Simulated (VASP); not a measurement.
A 63-atom supercell of SiC (zinc blende) holds B on the C site with a neighbouring Si vacancy in charge state -1. It is relaxed twice: without spin polarisation (0 μB), where smearing leaves levels at the Fermi energy partly filled, and with spin polarisation and the total moment held at 2 μB. Level of theory: PBE GGA, VASP's PBE PAW potentials (set 64) (plane waves; VASP). Settings: PREC = Normal, LREAL = Auto, ISYM = 0, NELECT = 252.0, EDIFF = 1E-5, 400 eV cut-off, 1×1×1 Γ-centred mesh, Gaussian smearing of 0.050 eV, potentials Si C B.

The cell is charged, with a uniform compensating background. The supercell is sampled at Γ alone, which is coarse: total energies, pressure and levels can be off, energies of defects by several tenths of an eV.

Problem. Which spin state lies lower, and by how much?

Solution. The state with 2 μB lies lower, by 0.41 eV. This is measured from the spin-unpolarised state with partly filled levels, not from an open-shell singlet, so it is not a true singlet–triplet splitting.

The cell is a supercell with a defect, built from SiC (zinc blende).
